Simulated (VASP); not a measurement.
A 63-atom supercell of SiC (zinc blende) holds C vacancy in charge state -1. It is relaxed twice with PBE, with the total moment held at 1 and at 3 μB, and the energies are then computed at these fixed geometries. These are HSE06 screened hybrid, VASP's PBE PAW potentials (set 64) (plane waves; VASP) values and carry that method's errors. Settings: PREC = Normal, LREAL = Auto, ISYM = 0, NELECT = 253.0, EDIFF = 1E-5, 400 eV cut-off, 1×1×1 Γ-centred mesh, Gaussian smearing of 0.050 eV, potentials Si C.

The cell is charged, with a uniform compensating background. The supercell is sampled at Γ alone, which is coarse: total energies, pressure and levels can be off, energies of defects by several tenths of an eV.

Question: Which spin state lies lower, and by how much?

Answer: The state with 3 μB lies lower, by 0.04 eV. That is within the error of the method and of the Γ-only sampling, so the two states are nearly degenerate at these geometries and their true order isn't settled. The 1 μB geometry also stayed almost tetrahedral around the vacancy, though its unevenly filled t2 level favours a Jahn–Teller distortion. A distorted 1 μB state may lie lower.

The cell is a supercell with a defect, built from SiC (zinc blende). The cell's shape and the atoms' positions come from PBE, with no further relaxation in HSE06.
